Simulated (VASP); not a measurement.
Level of theory: LDA (Ceperley-Alder, Perdew-Zunger), VASP's LDA PAW potentials (set 64) (plane waves; VASP).

A VASP calculation is set up with these files.

File KPOINTS:
```
Automatic mesh
0
Gamma
11 11 6
0 0 0
```

### INCAR
```
LCHARG = .False.
ISIF = 3
EDIFF = 1E-6   # SCF stop (eV)
ISMEAR = 1   # Methfessel-Paxton
PREC = Accurate
ALGO = Normal   # blocked Davidson
LMAXMIX = 4   # l cut-off of mixed one-centre charges
ENCUT = 500   # plane-wave cut-off (eV)
LWAVE = .False.
EDIFFG = -0.02   # ionic stop
SIGMA = 0.1
LASPH = .True.
SYSTEM = TiS2
NELM = 100   # most electronic steps
IBRION = 2
LREAL = .False.   # projection in real space or not
NSW = 40   # most ionic steps
```

POSCAR:
```
TiS2
1.0
  1.6561149970  -2.8684756588   0.0000000000
  1.6561149970   2.8684756588   0.0000000000
  0.0000000000   0.0000000000   5.4378257692
Ti S
1 2
Direct
  1.0000000000   1.0000000000   0.0000000000
  0.3333330000   0.6666670000   0.2620460589
  0.6666670000   0.3333330000   0.7379539411
```

POTCAR, in this order: Ti_sv S (LDA.64 set). Program: vasp_std.

Output

### OSZICAR
```
       N       E                     dE             d eps       ncg     rms          rms(c)
DAV:   1     0.200831666939E+03    0.20083E+03   -0.11712E+04  2688   0.149E+03
DAV:   2    -0.429972000025E+01   -0.20513E+03   -0.20300E+03  2912   0.383E+02
DAV:   3    -0.247861720057E+02   -0.20486E+02   -0.19980E+02  4208   0.107E+02
DAV:   4    -0.253305689516E+02   -0.54440E+00   -0.54421E+00  3400   0.180E+01
DAV:   5    -0.253521762493E+02   -0.21607E-01   -0.21606E-01  4376   0.312E+00    0.156E+01
DAV:   6    -0.231666202404E+02    0.21856E+01   -0.39057E+01  3648   0.517E+01    0.111E+01
DAV:   7    -0.222836098804E+02    0.88301E+00   -0.19879E+01  3784   0.327E+01    0.603E+00
DAV:   8    -0.220812645497E+02    0.20235E+00   -0.33303E+00  3464   0.147E+01    0.245E+00
DAV:   9    -0.220318172870E+02    0.49447E-01   -0.38702E-01  3544   0.528E+00    0.561E-01
DAV:  10    -0.220315776373E+02    0.23965E-03   -0.17973E-02  3160   0.123E+00    0.312E-01
DAV:  11    -0.220327704393E+02   -0.11928E-02   -0.12633E-02  4128   0.802E-01    0.281E-01
DAV:  12    -0.220316227738E+02    0.11477E-02   -0.60064E-03  3920   0.549E-01    0.707E-02
DAV:  13    -0.220316218085E+02    0.96530E-06   -0.11143E-04  3128   0.914E-02    0.296E-02
DAV:  14    -0.220316111660E+02    0.10643E-04   -0.60208E-05  4320   0.533E-02    0.901E-03
DAV:  15    -0.220316110171E+02    0.14887E-06   -0.12296E-06  1952   0.102E-02
   1 F= -.22031611E+02 E0= -.22031717E+02  d E =-.220316E+02
```

File OUTCAR:
```
------------------------ aborting loop because EDIFF is reached ----------------------------------------
  FORCE on cell =-STRESS in cart. coord.  units (eV):
  Direction    XX          YY          ZZ          XY          YZ          ZX
  --------------------------------------------------------------------------------------
  Total       -0.0266499     -0.0266499     -0.0005056      0.0000000      0.0000000     -0.0000000
  in kB       -0.8264370     -0.8264372     -0.0156786      0.0000000      0.0000000     -0.0000000
  external PRESSURE =      -0.5561843 kB  Pullay stress =       0.0000000 kB
  volume of cell :       51.67
      direct lattice vectors                 reciprocal lattice vectors
     1.656114997 -2.868475659  0.000000000     0.301911402 -0.174308608  0.000000000
     1.656114997  2.868475659  0.000000000     0.301911402  0.174308608  0.000000000
     0.000000000  0.000000000  5.437825769     0.000000000  0.000000000  0.183897028
  FREE ENERGIE OF THE ION-ELECTRON SYSTEM (eV)
  ---------------------------------------------------
  free  energy   TOTEN  =       -22.0316110171 eV

  energy  without entropy=      -22.0319282495  energy(sigma->0) =      -22.03171676

 reached required accuracy - stopping structural energy minimisation
```
(Selected blocks of OUTCAR.)

The compound is TiS2 in the 1T layered structure. It was relaxed first, which changed the volume by -10 %.
